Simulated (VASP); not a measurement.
# 1T-MnCl2 under 1T-ZrS2, AA in VASP, part 4 of 4

Wanted: how 1T-MnCl2 under 1T-ZrS2, AA relaxes, and what it costs to take an electron out.

VASP 6.6.1; PBE with D3(BJ), spin-polarised from a ferromagnetic start; plane waves and PAW (Cl, Mn, S, Zr_sv).

Still holding for the runs below: The cell holds one magnetic atom, so no antiferromagnetic order fits into it.

So far. Step 3 (Going on with the relaxation): The run ended after 3 ionic steps, 0.001 eV below its first step, once forces and stress met EDIFFG = -0.02. Step 4 (Vacuum level and density of states): The vacuum level lies 6.36 eV above the highest filled level at the upper face; the two faces differ by 0.09 eV, the step that the slab's dipole of 0.005 e·Å makes.

### Step 5. The slab in a field, field -0.1

A field across the slab, with the atoms held, gives the electronic response: the dipole changes linearly with the field, and the energy has a linear term from the slab's own dipole and a quadratic one from its polarisability.

File INCAR:

```
SYSTEM = ZrMnS2Cl2
PREC = Normal
ENCUT = 360
EDIFF = 1E-06
NELM = 120
ISMEAR = -1
SIGMA = 0.05
LREAL = .FALSE.
ALGO = Fast
GGA = PE
IVDW = 12
NBANDS = 31
ISPIN = 2
MAGMOM = 0.6 0.6 4 0.6 0.6 0.6
LMAXMIX = 4
LORBIT = 11
LWAVE = .FALSE.
LCHARG = .FALSE.
KPAR = 2
IDIPOL = 3
LDIPOL = .TRUE.
DIPOL = 0.5 0.5 0.489
EFIELD = -0.1
LVHAR = .TRUE.
```

File POSCAR:

```
ZrMnS2Cl2
1.0
    3.6473705875      0.0000000000      0.0000000000
   -1.8236852937      3.1587155857      0.0000000000
    0.0000000000      0.0000000000     26.1595386706
Cl Mn S Zr
2 1 2 1
Direct
    0.6666666667      0.3333333333      0.3250157519
    0.3333333333      0.6666666667      0.4318540186
    0.0000000000      0.0000000000      0.3786705695
    0.6666666667      0.3333333333      0.5430562207
    0.3333333333      0.6666666667      0.6543956123
    0.0000000000      0.0000000000      0.5986540074
```

File KPOINTS:

```
Automatic mesh
0
Gamma
12 12 1
0 0 0
```

Potentials, in the order of the species: Cl, Mn, S and Zr_sv (PBE family, release 64).

Run with:

```console
$ mpirun -np 2 vasp_std
```

Output:

```text
[... set-up lines as in an earlier step ...]
 entering main loop
       N       E                     dE             d eps       ncg     rms          rms(c)
DAV:   1     0.400867432141E+03    0.40087E+03   -0.15198E+04  2420   0.901E+02
DAV:   2     0.160549450561E+02   -0.38481E+03   -0.36840E+03  2992   0.277E+02
DAV:   3    -0.365941212141E+02   -0.52649E+02   -0.51512E+02  3564   0.103E+02
DAV:   4    -0.397601828961E+02   -0.31661E+01   -0.31370E+01  3819   0.296E+01
DAV:   5    -0.400118279575E+02   -0.25165E+00   -0.25148E+00  3861   0.450E+00    0.220E+01
RMM:   6    -0.606650446731E+02   -0.20653E+02   -0.42342E+01  2922   0.536E+01    0.620E+01
RMM:   7    -0.352012994865E+02    0.25464E+02   -0.76595E+00  3145   0.219E+01    0.166E+01
RMM:   8    -0.357133473218E+02   -0.51205E+00   -0.29044E+00  3374   0.722E+00    0.970E+00
RMM:   9    -0.374833758125E+02   -0.17700E+01   -0.25535E+00  3503   0.627E+00    0.200E+01
RMM:  10    -0.361240529429E+02    0.13593E+01   -0.94319E-01  3416   0.683E+00    0.584E+00
RMM:  11    -0.364207987400E+02   -0.29675E+00   -0.62177E-01  3583   0.304E+00    0.279E+00
RMM:  12    -0.365034979931E+02   -0.82699E-01   -0.13434E-01  3954   0.164E+00    0.183E+00
WARNING in EDDRMM: call to ZHEGV failed, returncode =   8  4     23
RMM:  13    -0.365920731335E+02   -0.88575E-01   -0.49952E-02  3812   0.994E-01    0.167E+00
RMM:  14    -0.367775164763E+02   -0.18544E+00   -0.71593E-02  3881   0.106E+00    0.130E+00
RMM:  15    -0.369378288571E+02   -0.16031E+00   -0.53012E-02  3977   0.920E-01    0.753E-01
RMM:  16    -0.370602497154E+02   -0.12242E+00   -0.41883E-02  3798   0.744E-01    0.457E-01
RMM:  17    -0.371285114842E+02   -0.68262E-01   -0.49849E-02  3782   0.738E-01    0.526E-01
RMM:  18    -0.371799127632E+02   -0.51401E-01   -0.23839E-02  4066   0.451E-01    0.509E-01
RMM:  19    -0.372068863288E+02   -0.26974E-01   -0.91788E-03  4147   0.281E-01    0.403E-01
RMM:  20    -0.372188805142E+02   -0.11994E-01   -0.37494E-03  4174   0.194E-01    0.342E-01
RMM:  21    -0.372342871633E+02   -0.15407E-01   -0.36740E-03  4139   0.180E-01    0.240E-01
RMM:  22    -0.372513544778E+02   -0.17067E-01   -0.23354E-03  4059   0.183E-01    0.916E-02
RMM:  23    -0.372577454342E+02   -0.63910E-02   -0.19254E-03  4161   0.135E-01    0.385E-02
RMM:  24    -0.372620790919E+02   -0.43337E-02   -0.76292E-04  4151   0.914E-02    0.357E-02
RMM:  25    -0.372674223890E+02   -0.53433E-02   -0.58886E-04  4075   0.809E-02    0.401E-02
RMM:  26    -0.372685623810E+02   -0.11400E-02   -0.38129E-04  3863   0.594E-02    0.326E-02
RMM:  27    -0.372698085333E+02   -0.12462E-02   -0.23902E-04  3696   0.511E-02    0.224E-02
WARNING in EDDRMM: call to ZHEGV failed, returncode =   8  4     24
RMM:  28    -0.372711381019E+02   -0.13296E-02   -0.19668E-04  3781   0.450E-02    0.130E-02
RMM:  29    -0.372718546305E+02   -0.71653E-03   -0.13405E-04  3687   0.383E-02    0.826E-03
WARNING in EDDRMM: call to ZHEGV failed, returncode =   8  4     15
RMM:  30    -0.372719811219E+02   -0.12649E-03   -0.95962E-05  3310   0.302E-02    0.580E-03
RMM:  31    -0.372721577606E+02   -0.17664E-03   -0.65074E-05  3324   0.270E-02    0.351E-03
WARNING in EDDRMM: call to ZHEGV failed, returncode =   6  3     16
RMM:  32    -0.372722156859E+02   -0.57925E-04   -0.51450E-05  3112   0.226E-02    0.313E-03
RMM:  33    -0.372722284255E+02   -0.12740E-04   -0.35269E-05  2945   0.199E-02    0.295E-03
RMM:  34    -0.372722314889E+02   -0.30635E-05   -0.25195E-05  2676   0.172E-02    0.326E-03
RMM:  35    -0.372722364991E+02   -0.50102E-05   -0.18099E-05  2526   0.145E-02    0.257E-03
RMM:  36    -0.372722391756E+02   -0.26765E-05   -0.13652E-05  2644   0.145E-02    0.158E-03
RMM:  37    -0.372722405207E+02   -0.13450E-05   -0.98986E-06  2396   0.125E-02    0.105E-03
RMM:  38    -0.372722427985E+02   -0.22779E-05   -0.73190E-06  2242   0.116E-02    0.828E-04
RMM:  39    -0.372722459738E+02   -0.31753E-05   -0.54791E-06  2138   0.100E-02    0.436E-04
WARNING in EDDRMM: call to ZHEGV failed, returncode =   8  4     30
RMM:  40    -0.372722472691E+02   -0.12953E-05   -0.40407E-06  1990   0.918E-03    0.739E-04
RMM:  41    -0.372722490075E+02   -0.17384E-05   -0.30787E-06  1978   0.855E-03    0.360E-04
WARNING in EDDRMM: call to ZHEGV failed, returncode =   8  4     29
RMM:  42    -0.372722497577E+02   -0.75014E-06   -0.25351E-06  1818   0.812E-03
   1 F= -.38821379E+02 E0= -.38821378E+02  d E =-.118063E-05  mag=     5.0000
```

Wall time 3.8 min (2 MPI ranks of AMD EPYC 7R43, shared host); peak memory 0.63 GiB.

OUTCAR, selected parts (step 5):

```text
   NELECT =      45.0000    total number of electrons

 dipolmoment           0.000000      0.000000     -0.050200 electrons x Angstroem

 E-fermi :  -1.4134

 spin component 1
 k-point     1 :       0.0000    0.0000    0.0000
  band No.  band energies     occupation
    ...
     21      -2.6876      1.00000
     22      -2.0669      1.00000
     23      -2.0669      1.00000
     24      -1.9489      0.99998
     25      -1.9489      0.99998
     26      -0.2624      0.00000
     27      -0.2624      0.00000
     28       0.6367      0.00000
     29       1.9081      0.00000
     30       3.1650      0.00000
    ...

 k-point     2 :       0.0833    0.0000    0.0000
  band No.  band energies     occupation
    ...
     21      -2.5768      1.00000
     22      -2.4256      1.00000
     23      -2.1802      1.00000
     24      -2.1641      1.00000
     25      -2.0704      1.00000
     26      -0.1947      0.00000
     27      -0.0121      0.00000
     28       0.7478      0.00000
     29       2.1200      0.00000
     30       2.9605      0.00000
    ...

 Edisp (eV)   -1.54913

  Total      -0.07173    -0.07173    -0.00650    -0.00000     0.00000    -0.00000
  in kB      -0.38135    -0.38135    -0.03458    -0.00000     0.00000    -0.00000
  external pressure =       -0.27 kB  Pullay stress =        0.00 kB

 POSITION                                       TOTAL-FORCE (eV/Angst)
 -----------------------------------------------------------------------------------
      1.82369      1.05291      8.50226        -0.000000     -0.000000     -0.027326
     -0.00000      2.10581     11.29710         0.000000      0.000000     -0.033124
      0.00000      0.00000      9.90585         0.000000      0.000000      0.039937
      1.82369      1.05291     14.20610         0.000000     -0.000000     -0.020543
     -0.00000      2.10581     17.11869         0.000000     -0.000000      0.001360
      0.00000      0.00000     15.66051        -0.000000     -0.000000      0.039697
 -----------------------------------------------------------------------------------
    total drift:                               -0.000001     -0.000002     -0.008799

  FREE ENERGIE OF THE ION-ELECTRON SYSTEM (eV)
  ---------------------------------------------------
  free  energy   TOTEN  =       -38.8213786206 eV

  energy  without entropy=      -38.8213774400  energy(sigma->0) =      -38.82137803

 vacuum level on the upper side and lower side of the slab         5.201         3.457

 magnetization (x)
# of ion       s       p       d       tot
------------------------------------------
    1        0.009   0.094   0.000   0.103
    2        0.009   0.096   0.000   0.105
    3        0.031   0.024   4.372   4.427
    4        0.000   0.000   0.000   0.000
    5        0.000   0.000   0.000   0.000
    6        0.000   0.000   0.002   0.002
--------------------------------------------------
tot          0.050   0.215   4.374   4.638

[... 8 parts as in an earlier step ...]

[... 14 further parts left out ...]
```

Numbers from this step:

```
electronic cycles              : 42
Fermi energy                   : -1.413 eV
dipole moment                  : 0, 0, -0.0502 e·Å
gap on the k-mesh              : 1.1 eV
least direct gap on the k-mesh : 1.284 eV
```

The planar average of the electrostatic potential oscillates, so the rows of the table below give means over windows of 1 Å about each position, cut where the curve ends. Its maxima inside the range that stand out by 2 % of the span (Å: eV): 6.3: 5.47, 9.3: -3.25, 10.5: -3.34, 12.8: 5.03, 14.8: -7.09, 16.5: -6.97, 25.4: 6.61. Its minima: 8.5: -9.78, 9.9: -4.80, 11.2: -9.82, 14.3: -10.3, 15.7: -14.2, 17.0: -10.2.

Zero at the Fermi level. Planar average of the electrostatic potential against height; means over each step:

| height (Å) | planar average of the electrostatic potential (eV) |
| --- | --- |
| 0 | 4.89 |
| 1 | 4.96 |
| 2 | 5.06 |
| 3 | 5.16 |
| 4 | 5.26 |
| 5 | 5.36 |
| 6 | 5.45 |
| 7 | 5.16 |
| 8 | -2.50 |
| 9 | -6.14 |
| 10 | -4.27 |
| 11 | -7.31 |
| 12 | 0.199 |
| 13 | 4.25 |
| 14 | -6.62 |
| 15 | -9.43 |
| 16 | -11.3 |
| 17 | -8.50 |
| 18 | 2.22 |
| 19 | 5.82 |
| 20 | 6.06 |
| 21 | 6.17 |
| 22 | 6.27 |
| 23 | 6.37 |
| 24 | 6.47 |
| 25 | 6.57 |
| 26 | 5.93 |

VASP counts the dipole in electrons times Å, so a positive number points the physical dipole along −c. A positive EFIELD is likewise a physical field along −c.

Energy at zero smearing: -38.82138 eV.

### Step 6. The slab in a field, field 0.1

Changes to INCAR since step 5:

```diff
@@ -22,3 +22,3 @@
 DIPOL = 0.5 0.5 0.489
-EFIELD = -0.1
+EFIELD = 0.1
 LVHAR = .TRUE.
```

POSCAR is that of step 5.

KPOINTS is that of step 5.

Run with:

```console
$ mpirun -np 2 vasp_std
```

Output:

```text
[... set-up lines as in an earlier step ...]
 entering main loop
       N       E                     dE             d eps       ncg     rms          rms(c)
DAV:   1     0.398953317879E+03    0.39895E+03   -0.15242E+04  2436   0.901E+02
DAV:   2     0.158917318058E+02   -0.38306E+03   -0.36666E+03  2908   0.276E+02
DAV:   3    -0.380712024594E+02   -0.53963E+02   -0.52404E+02  3604   0.103E+02
DAV:   4    -0.414697729212E+02   -0.33986E+01   -0.33505E+01  3768   0.298E+01
DAV:   5    -0.417384844189E+02   -0.26871E+00   -0.26824E+00  3941   0.490E+00    0.256E+01
RMM:   6    -0.134768871454E+03   -0.93030E+02   -0.15717E+02  3442   0.945E+01    0.112E+02
RMM:   7    -0.874060787143E+02    0.47363E+02   -0.27146E+01  3102   0.421E+01    0.617E+01
RMM:   8    -0.362693843107E+02    0.51137E+02   -0.24276E+01  3131   0.212E+01    0.187E+01
RMM:   9    -0.303410049389E+02    0.59284E+01   -0.32117E+00  3157   0.100E+01    0.194E+01
RMM:  10    -0.311905632183E+02   -0.84956E+00   -0.81590E-01  3581   0.456E+00    0.179E+01
RMM:  11    -0.337838836302E+02   -0.25933E+01   -0.17887E+00  3648   0.522E+00    0.119E+01
RMM:  12    -0.365779171122E+02   -0.27940E+01   -0.55126E+00  3989   0.798E+00    0.708E+00
RMM:  13    -0.362860428486E+02    0.29187E+00   -0.71353E-01  3892   0.381E+00    0.548E+00
RMM:  14    -0.364950308319E+02   -0.20899E+00   -0.19715E-01  4124   0.190E+00    0.494E+00
RMM:  15    -0.367056886850E+02   -0.21066E+00   -0.11768E-01  3882   0.148E+00    0.415E+00
RMM:  16    -0.368398979724E+02   -0.13421E+00   -0.21176E-01  3909   0.220E+00    0.294E+00
RMM:  17    -0.368278664374E+02    0.12032E-01   -0.43637E-02  3872   0.102E+00    0.251E+00
RMM:  18    -0.368638631723E+02   -0.35997E-01   -0.21505E-02  4014   0.640E-01    0.232E+00
RMM:  19    -0.369073565794E+02   -0.43493E-01   -0.71206E-02  4069   0.110E+00    0.159E+00
RMM:  20    -0.369549380458E+02   -0.47581E-01   -0.34550E-02  4137   0.706E-01    0.121E+00
RMM:  21    -0.369976268024E+02   -0.42689E-01   -0.19470E-02  4043   0.487E-01    0.867E-01
RMM:  22    -0.370842407085E+02   -0.86614E-01   -0.28274E-02  3935   0.560E-01    0.420E-01
RMM:  23    -0.371388387071E+02   -0.54598E-01   -0.14068E-02  4163   0.414E-01    0.326E-01
RMM:  24    -0.371771918550E+02   -0.38353E-01   -0.78704E-03  4187   0.325E-01    0.260E-01
RMM:  25    -0.372128524533E+02   -0.35661E-01   -0.59952E-03  4189   0.276E-01    0.201E-01
RMM:  26    -0.372395835080E+02   -0.26731E-01   -0.53540E-03  4175   0.240E-01    0.190E-01
RMM:  27    -0.372539197682E+02   -0.14336E-01   -0.33621E-03  4199   0.191E-01    0.160E-01
RMM:  28    -0.372678609101E+02   -0.13941E-01   -0.30429E-03  4180   0.196E-01    0.832E-02
RMM:  29    -0.372715825662E+02   -0.37217E-02   -0.21432E-03  4214   0.157E-01    0.371E-02
RMM:  30    -0.372725937537E+02   -0.10112E-02   -0.78224E-04  4183   0.102E-01    0.350E-02
WARNING in EDDRMM: call to ZHEGV failed, returncode =   6  3     11
RMM:  31    -0.372730699576E+02   -0.47620E-03   -0.52381E-04  4058   0.840E-02    0.253E-02
RMM:  32    -0.372732514246E+02   -0.18147E-03   -0.34651E-04  4094   0.666E-02    0.859E-03
RMM:  33    -0.372732795522E+02   -0.28128E-04   -0.18687E-04  3957   0.498E-02    0.971E-03
RMM:  34    -0.372732953998E+02   -0.15848E-04   -0.12961E-04  3718   0.414E-02    0.587E-03
RMM:  35    -0.372733018583E+02   -0.64585E-05   -0.85430E-05  3432   0.334E-02    0.574E-03
RMM:  36    -0.372733164031E+02   -0.14545E-04   -0.58525E-05  3347   0.287E-02    0.600E-03
RMM:  37    -0.372733350959E+02   -0.18693E-04   -0.40808E-05  3488   0.265E-02    0.506E-03
WARNING in EDDRMM: call to ZHEGV failed, returncode =   6  3     16
RMM:  38    -0.372733407439E+02   -0.56480E-05   -0.28440E-05  3027   0.223E-02    0.307E-03
RMM:  39    -0.372733441802E+02   -0.34363E-05   -0.19778E-05  2919   0.196E-02    0.300E-03
RMM:  40    -0.372733469470E+02   -0.27668E-05   -0.13331E-05  2596   0.174E-02    0.294E-03
RMM:  41    -0.372733481676E+02   -0.12206E-05   -0.10015E-05  2627   0.165E-02    0.275E-03
WARNING in EDDRMM: call to ZHEGV failed, returncode =   6  3      8
RMM:  42    -0.372733493037E+02   -0.11362E-05   -0.75302E-06  2480   0.156E-02    0.147E-03
RMM:  43    -0.372733504650E+02   -0.11612E-05   -0.51544E-06  2342   0.144E-02    0.150E-03
RMM:  44    -0.372733509498E+02   -0.48480E-06   -0.41543E-06  2175   0.130E-02
   1 F= -.38822480E+02 E0= -.38822475E+02  d E =-.881397E-05  mag=     4.9999
```

It took 3.7 min on 2 MPI ranks; peak memory 0.64 GiB; 7.4 min of CPU time.

OUTCAR, selected parts (step 6):

```text
   NELECT =      45.0000    total number of electrons

 dipolmoment           0.000000      0.000000      0.061538 electrons x Angstroem

 E-fermi :  -1.4649

 spin component 1
 k-point     1 :       0.0000    0.0000    0.0000
  band No.  band energies     occupation
    ...
     21      -2.8289      1.00000
     22      -2.1260      1.00000
     23      -2.1260      1.00000
     24      -1.9339      0.99992
     25      -1.9339      0.99992
     26      -0.4210      0.00000
     27      -0.4210      0.00000
     28       0.4799      0.00000
     29       2.0480      0.00000
     30       3.1257      0.00000
    ...

 k-point     2 :       0.0833    0.0000    0.0000
  band No.  band energies     occupation
    ...
     21      -2.7111      1.00000
     22      -2.5822      1.00000
     23      -2.3279      1.00000
     24      -2.0617      0.99999
     25      -1.9667      0.99996
     26      -0.3534      0.00000
     27      -0.1708      0.00000
     28       0.5899      0.00000
     29       2.2558      0.00000
     30       2.7985      0.00000
    ...

 Edisp (eV)   -1.54913

  Total      -0.07598    -0.07598    -0.01193    -0.00000     0.00000     0.00000
  in kB      -0.40391    -0.40391    -0.06341    -0.00000     0.00000     0.00000
  external pressure =       -0.29 kB  Pullay stress =        0.00 kB

 POSITION                                       TOTAL-FORCE (eV/Angst)
 -----------------------------------------------------------------------------------
      1.82369      1.05291      8.50226         0.000000      0.000000      0.013392
     -0.00000      2.10581     11.29710         0.000000     -0.000000      0.006344
      0.00000      0.00000      9.90585         0.000000      0.000000     -0.052322
      1.82369      1.05291     14.20610         0.000000     -0.000000      0.009605
     -0.00000      2.10581     17.11869        -0.000000      0.000000      0.036832
      0.00000      0.00000     15.66051         0.000000      0.000000     -0.013850
 -----------------------------------------------------------------------------------
    total drift:                               -0.000001     -0.000002      0.019575

  FREE ENERGIE OF THE ION-ELECTRON SYSTEM (eV)
  ---------------------------------------------------
  free  energy   TOTEN  =       -38.8224798127 eV

  energy  without entropy=      -38.8224709987  energy(sigma->0) =      -38.82247541

 vacuum level on the upper side and lower side of the slab         3.562         5.129

 magnetization (x)
# of ion       s       p       d       tot
------------------------------------------
    1        0.009   0.097   0.000   0.105
    2        0.009   0.094   0.000   0.103
    3        0.031   0.024   4.372   4.427
    4        0.000  -0.000   0.000   0.000
    5        0.000   0.000   0.000   0.000
    6        0.000   0.000   0.002   0.003
--------------------------------------------------
tot          0.050   0.214   4.374   4.638

[... 8 parts as in an earlier step ...]

[... 14 further parts left out ...]
```

This step gave:

```
electronic cycles                                 : 44
Fermi energy                                      : -1.465 eV
moment of the cell, from the last line of the log : 5.000 μB
dipole moment                                     : 0, 0, 0.06154 e·Å
gap on the k-mesh                                 : 0.9265 eV
least direct gap on the k-mesh                    : 1.012 eV
```

The planar average of the electrostatic potential oscillates, so the rows of the table below give means over windows of 1 Å about each position, cut where the curve ends. Its maxima inside the range that stand out by 2 % of the span (Å: eV): 9.3: -3.06, 10.5: -3.20, 12.7: 5.04, 14.8: -7.18, 16.5: -7.09, 19.4: 5.60. Its minima: 8.5: -9.56, 9.9: -4.63, 11.2: -9.70, 14.3: -10.3, 15.7: -14.3, 17.0: -10.3, 25.4: 5.03.

Zero at the Fermi level. Table of planar average of the electrostatic potential by height; means over each step:

| height (Å) | planar average of the electrostatic potential (eV) |
| --- | --- |
| 0 | 6.57 |
| 1 | 6.50 |
| 2 | 6.40 |
| 3 | 6.30 |
| 4 | 6.20 |
| 5 | 6.10 |
| 6 | 5.99 |
| 7 | 5.52 |
| 8 | -2.26 |
| 9 | -5.93 |
| 10 | -4.11 |
| 11 | -7.18 |
| 12 | 0.281 |
| 13 | 4.23 |
| 14 | -6.70 |
| 15 | -9.53 |
| 16 | -11.5 |
| 17 | -8.62 |
| 18 | 2.05 |
| 19 | 5.51 |
| 20 | 5.56 |
| 21 | 5.47 |
| 22 | 5.37 |
| 23 | 5.27 |
| 24 | 5.17 |
| 25 | 5.07 |
| 26 | 5.64 |

Force by atom:

| atom | x (eV/Å) | y (eV/Å) | z (eV/Å) | size |
| --- | --- | --- | --- | --- |
| Cl1 | 0.0000 | 0.0000 | 0.0134 | 0.0134 |
| Cl2 | 0.0000 | 0.0000 | 0.0063 | 0.0063 |
| Mn3 | 0.0000 | 0.0000 | -0.0523 | 0.0523 |
| S4 | 0.0000 | 0.0000 | 0.0096 | 0.0096 |
| S5 | 0.0000 | 0.0000 | 0.0368 | 0.0368 |
| Zr6 | 0.0000 | 0.0000 | -0.0138 | 0.0138 |

Energy at zero smearing: -38.82248 eV.

### Step 7. Putting the energies together

This step: slab, PBE + D3(BJ); plane waves and PAW (VASP 6.6.1).

Derived from the runs above.

Numbers from this step:

```
polarisability per area of the slab or monolayer : 0.6983 Å
ionisation potential at the upper face           : 6.358 eV
```

VASP counts both for electrons: a positive EFIELD is a field along -c, and a positive dipole, in electrons times A, points along -c. Field, by row:

| EFIELD (eV/Å) | dipole along z (e Å) | energy change (eV) |
| --- | --- | --- |
| -0.1 | -0.0502 | -0.002234 |
| 0 | 0.005478 | 0 |
| 0.1 | 0.06154 | -0.003331 |

The polarisability is the slope of the dipole against the field, as a volume for each unit of area.

### Step 8. Outcome

| Item | Value |
| --- | --- |
| ionisation potential of the clean slab | 6.36 eV |
| polarisability per area of the slab or monolayer | 0.698 Å |

The ionisation potential is 6.36 eV at the upper face and 6.27 eV at the lower. The atom that ends on top (S) moved inwards by 0.04 Å, counted from the mean of all atoms. The largest moment is 4.43 μB. Semilocal band edges put the ionisation potential too low and the gap too small. The slab has a gap, so the level below the vacuum is counted from the highest filled level.

[Lines on the potential files, build, host, timing and source positions are cut from VASP's logs without a mark.]

[Logs are printed without paths, hosts, clocks, repeated set-up lines and the standing remarks that a program may print on its own settings, such as how far it seeks lower states.]

[Hosts, paths, dates, database ids (printed as entryN), source tags and the programs' standing remarks are cut or masked in the printed files.]

[Runs that stopped without an error message from VASP are left out.]

[In band tables of VASP the shares of atoms and orbitals are scaled to a sum of 1 inside the atoms' spheres.]
